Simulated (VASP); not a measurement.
OSZICAR of a VASP run on Mg2Si (antifluorite):

**OSZICAR**
```
       N       E                     dE             d eps       ncg     rms          rms(c)
DAV:   1     0.363572148120E+01    0.36357E+01   -0.25853E+03   256   0.695E+02
DAV:   2    -0.923707133471E+01   -0.12873E+02   -0.12643E+02   384   0.626E+01
DAV:   3    -0.948186269807E+01   -0.24479E+00   -0.24479E+00   304   0.996E+00
DAV:   4    -0.948304334722E+01   -0.11806E-02   -0.11806E-02   440   0.876E-01
DAV:   5    -0.948304389141E+01   -0.54419E-06   -0.54419E-06   320   0.161E-02    0.345E+00
DAV:   6    -0.896934723693E+01    0.51370E+00   -0.13205E+00   280   0.479E+00    0.190E+00
DAV:   7    -0.890151739181E+01    0.67830E-01   -0.41848E-01   328   0.289E+00    0.916E-01
DAV:   8    -0.890197058461E+01   -0.45319E-03   -0.95161E-03   288   0.775E-01    0.215E-01
DAV:   9    -0.890196248159E+01    0.81030E-05   -0.12138E-04   328   0.833E-02    0.143E-01
DAV:  10    -0.890201690695E+01   -0.54425E-04   -0.13478E-04   304   0.661E-02    0.483E-02
DAV:  11    -0.890201221626E+01    0.46907E-05   -0.90755E-06   320   0.152E-02    0.214E-02
DAV:  12    -0.890201125633E+01    0.95993E-06   -0.80060E-06   272   0.133E-02    0.426E-03
DAV:  13    -0.890201133090E+01   -0.74571E-07   -0.44873E-07   312   0.377E-03
   1 F= -.89020113E+01 E0= -.89020094E+01  d E =-.381051E-05
```

Question: Which electronic solver shows in the log?

Answer: It is blocked Davidson (ALGO = Normal, or the opening steps of other solvers). The INCAR had ALGO = Normal.

Question: Can the final energy be trusted as converged?

Answer: The calculation finished and met its thresholds. It stopped with EDIFF = 1E-7, NELM = 100 (PW91 GGA, plane waves, VASP's PBE PAW potentials (set 64)).

The compound is Mg2Si in the antifluorite structure. It was relaxed first.
